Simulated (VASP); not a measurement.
Computed with PBE GGA, VASP's PBE PAW potentials (set 64) (plane waves; VASP 6.6.1).

VASP input:

File KPOINTS:
```
Automatic
0
gamma
 4 4 4
```

INCAR:
```
! general
SYSTEM  = Ce
PREC    = Accurate
ENCUT   = 300
LREAL   = .FALSE.
LASPH   = .TRUE.

! electronic loop
EDIFF   = 1E-6
NELM    = 100
ALGO    = Normal
LMAXMIX = 6

! smearing
ISMEAR  = -1
SIGMA   = 0.05

! functional
GGA     = PE

! ions
ISIF    = 2

! output
LWAVE   = .FALSE.
LCHARG  = .FALSE.
```

POSCAR:
```
Ce
3.3369460
  0.0000000000   0.7071067377   0.7071067377
  0.7071067377   0.0000000000   0.7071067377
  0.7071067377   0.7071067377   0.0000000000
Ce
1
Cartesian
  0.0000000000   0.0000000000   0.0000000000
```

POTCAR, in this order: Ce (PBE.64 set). Program: vasp_std.

Output of the run:

**OUTCAR**
```
 ion  position               nearest neighbor table
   1  0.000  0.000  0.000-
  LATTYP: Found a face centered cubic cell.
 ALAT       =     4.7191540000
 Subroutine PRICEL returns:
 Original cell was already a primitive cell.
 Subroutine GETGRP returns: Found 48 space group operations
The static configuration has the point symmetry O_h .
The dynamic configuration has the point symmetry O_h .
 Subroutine INISYM returns: Found 48 space group operations
 Subroutine IBZKPT returns following result:
 Found      8 irreducible k-points:

 Following reciprocal coordinates:
            Coordinates               Weight
  0.000000  0.000000  0.000000      1.000000
  0.250000  0.000000  0.000000      8.000000
  0.500000  0.000000  0.000000      4.000000
  0.250000  0.250000  0.000000      6.000000
  0.500000  0.250000  0.000000     24.000000
 -0.250000  0.250000  0.000000     12.000000
  0.500000  0.500000  0.000000      3.000000
 -0.250000  0.500000  0.250000      6.000000
   k-points           NKPTS =      8   k-points in BZ     NKDIM =      8   number of bands    NBANDS=     10
   number of dos      NEDOS =    301   number of ions     NIONS =      1
   total plane-waves  NPLWV =   8000
   dimension x,y,z NGX =    20 NGY =   20 NGZ =   20
   dimension x,y,z NGXF=    40 NGYF=   40 NGZF=   40
   ions per type =               1
   PREC   = accura    normal or accurate (medium, high low for compatibility)
   ISTART =      0    job   : 0-new  1-cont  2-samecut
   ICHARG =      2    charge: 1-file 2-atom 10-const
   ISPIN  =      1    spin polarized calculation?
   LNONCOLLINEAR =      F non collinear calculations
   LSORBIT =      F    spin-orbit coupling
   INIWAV =      1    electr: 0-lowe 1-rand  2-diag
   ENCUT  =  300.0 eV  22.05 Ry    4.70 a.u.   4.71  4.71  4.71*2*pi/ulx,y,z
   NELM   =    100;   NELMIN=  2; NELMDL= -5     # of ELM steps
   EDIFF  = 0.1E-05   stopping-criterion for ELM
   LREAL  =      F    real-space projection
   NLSPLINE    = F    spline interpolate recip. space projectors
   LMAXMIX     =    6 max onsite mixed and CHGCAR
   VOSKOWN=      0    Vosko Wilk Nusair interpolation
   EDIFFG = 0.1E-04   stopping-criterion for IOM
   NSW    =      0    number of steps for IOM
   NBLOCK =      1;   KBLOCK =      1    inner block; outer block
   IBRION =     -1    ionic relax: 0-MD 1-quasi-New 2-CG
   NFREE  =      0    steps in history (QN), initial steepest desc. (CG)
   ISIF   =      2    stress and relaxation
   ISYM   =      2    0-nonsym 1-usesym 2-fastsym
   TEIN   =    0.0    initial temperature
   TEBEG  =    0.0;   TEEND  =   0.0 temperature during run
   SMASS  =  -3.00    Nose mass-parameter (am)
   PSTRESS=    0.0 pullay stress
   NELECT =      12.0000    total number of electrons
   EFERMI =   0.00;   METHOD = LEGACY
   ISMEAR =    -1;   SIGMA  =   0.05  broadening in eV -4-tet -1-fermi 0-gaus
   IALGO  =     38    algorithm
   LDIAG  =      T    sub-space diagonalisation (order eigenvalues)
   IMIX   =      4    mixing-type and parameters
     AMIX     =   0.40;   BMIX     =  1.00
     AMIX_MAG =   1.60;   BMIX_MAG =  1.00
     AMIN     =   0.10
   GGA     = PE    functional components
   VOSKOWN =     0    Vosko Wilk Nusair interpolation
   LHFCALC =     F    Hartree Fock is set to
   LHFONE  =     F    Hartree Fock one center treatment
   AEXX    =    0.0000 exact exchange contribution
   IVDW    =     0    specifies the selected vdW correction
   LEPSILON=     F    determine dielectric tensor
   LRPA    =     F    only Hartree local field effects (RPA)
  energy-cutoff  :      300.00
  volume of cell :       26.27
      direct lattice vectors                 reciprocal lattice vectors
     0.000000000  2.359577000  2.359577000    -0.211902388  0.211902388  0.211902388
...
```

**OSZICAR**
```
       N       E                     dE             d eps       ncg     rms          rms(c)
DAV:   1     0.816165443215E+02    0.81617E+02   -0.36675E+03   160   0.108E+03
DAV:   2    -0.235372761966E+01   -0.83970E+02   -0.82150E+02   240   0.195E+02
DAV:   3    -0.603923923599E+01   -0.36855E+01   -0.36205E+01   176   0.590E+01
DAV:   4    -0.624242002154E+01   -0.20318E+00   -0.20225E+00   304   0.117E+01
DAV:   5    -0.624619516109E+01   -0.37751E-02   -0.37719E-02   288   0.173E+00    0.909E+00
DAV:   6    -0.630708356064E+01   -0.60888E-01   -0.13254E+01   238   0.241E+01    0.652E+00
DAV:   7    -0.581458181050E+01    0.49250E+00   -0.89921E+00   244   0.210E+01    0.392E+00
DAV:   8    -0.574506816678E+01    0.69514E-01   -0.83149E-01   238   0.667E+00    0.725E-01
DAV:   9    -0.574223833888E+01    0.28298E-02   -0.40571E-02   284   0.166E+00    0.189E-01
DAV:  10    -0.574276099158E+01   -0.52265E-03   -0.15960E-03   280   0.241E-01    0.118E-01
DAV:  11    -0.574269559553E+01    0.65396E-04   -0.55182E-04   296   0.195E-01    0.325E-02
DAV:  12    -0.574269502618E+01    0.56935E-06   -0.26034E-05   292   0.379E-02    0.100E-02
DAV:  13    -0.574269625964E+01   -0.12335E-05   -0.10535E-05   306   0.237E-02    0.847E-04
DAV:  14    -0.574269649352E+01   -0.23388E-06   -0.23574E-07   162   0.442E-03
   1 F= -.57426965E+01 E0= -.57243252E+01  d E =-.367426E-01
```

OUTCAR:
```
------------------------ aborting loop because EDIFF is reached ----------------------------------------
  FORCE on cell =-STRESS in cart. coord.  units (eV):
  Direction    XX          YY          ZZ          XY          YZ          ZX
  --------------------------------------------------------------------------------------
  Total       -0.0627318     -0.0627318     -0.0627318      0.0000000      0.0000000      0.0000000
  in kB       -3.8253057     -3.8253057     -3.8253057      0.0000000      0.0000000      0.0000000
  external PRESSURE =      -3.8253057 kB  Pullay stress =       0.0000000 kB
  volume of cell :       26.27
      direct lattice vectors                 reciprocal lattice vectors
     0.000000000  2.359577000  2.359577000    -0.211902388  0.211902388  0.211902388
     2.359577000  0.000000000  2.359577000     0.211902388 -0.211902388  0.211902388
     2.359577000  2.359577000  0.000000000     0.211902388  0.211902388 -0.211902388
 POSITION                                       TOTAL-FORCE (eV/Angst)
 -----------------------------------------------------------------------------------
      0.00000      0.00000      0.00000         0.000000     -0.000000      0.000000
 -----------------------------------------------------------------------------------
    total drift:                                0.000000     -0.000000     -0.000000
  FREE ENERGIE OF THE ION-ELECTRON SYSTEM (eV)
  ---------------------------------------------------
  free  energy   TOTEN  =        -5.7426964935 eV

  energy  without entropy=       -5.7059538741  energy(sigma->0) =       -5.72432518
```
(Selected blocks of OUTCAR.)

File OUTCAR:
```
 val. band max:        9.6849683449   @ k =   0.2500   0.0000   0.0000

 cond. band min:       9.7961678272   @ k =  -0.2500   0.2500   0.0000


 Fermi energy:         9.6956913153

 k-point     1 :       0.0000    0.0000    0.0000
  band No.  band energies     occupation
      1     -25.1545      2.00000
      2      -6.3181      2.00000
      3      -6.3181      2.00000
      4      -6.3181      2.00000
      5       6.6596      2.00000
      6       9.4613      1.98177
      7      10.0585      0.00141
      8      10.0585      0.00141
      9      10.0585      0.00141
     10      10.8637      0.00000

 k-point     2 :       0.2500    0.0000    0.0000
  band No.  band energies     occupation
      1     -24.8927      2.00000
      2      -7.9154      2.00000
      3      -6.5077      2.00000
      4      -6.5077      2.00000
      5       7.8777      2.00000
      6       9.6850      1.10682
      7       9.8598      0.07240
      8      10.1554      0.00020
      9      10.1555      0.00020
     10      10.3402      0.00001

 k-point     3 :       0.5000    0.0000    0.0000
  band No.  band energies     occupation
      1     -24.6092      2.00000
      2      -9.2466      2.00000
      3      -6.6873      2.00000
      4      -6.6873      2.00000
      5       7.4474      2.00000
      6       9.5341      1.92400
      7      10.1591      0.00019
      8      10.1591      0.00019
      9      10.4539      0.00000
     10      10.6622      0.00000

 k-point     4 :       0.2500    0.2500    0.0000
  band No.  band energies     occupation
      1     -24.8057      2.00000
      2      -7.8229      2.00000
      3      -6.8720      2.00000
      4      -6.8720      2.00000
      5       8.2855      2.00000
      6       8.2918      2.00000
      7      10.0632      0.00128
      8      10.2653      0.00002
      9      10.2654      0.00002
     10      10.4346      0.00000

 k-point     5 :       0.5000    0.2500    0.0000
...
```

At this cut-off the stress carries a Pulay error, which pulls relaxed volumes low.

The structure comes from a computed database's Ce entry; how it stands against other phases isn't given here. The cell was not relaxed at this level. The k-mesh is coarse (spacing up to 0.58 per Å, 2π included), so the numbers may not be converged in it. The space between the printed valence band maximum and conduction band minimum comes from this mesh and is no real gap: Ce is a metal, and the states near the Fermi energy are partly filled. The run is one of a series of settings (KPOINTS 4×4×4 Γ-centred mesh against the base run), some of them coarse on purpose. The run is not spin-polarised, so no magnetic state was tried.
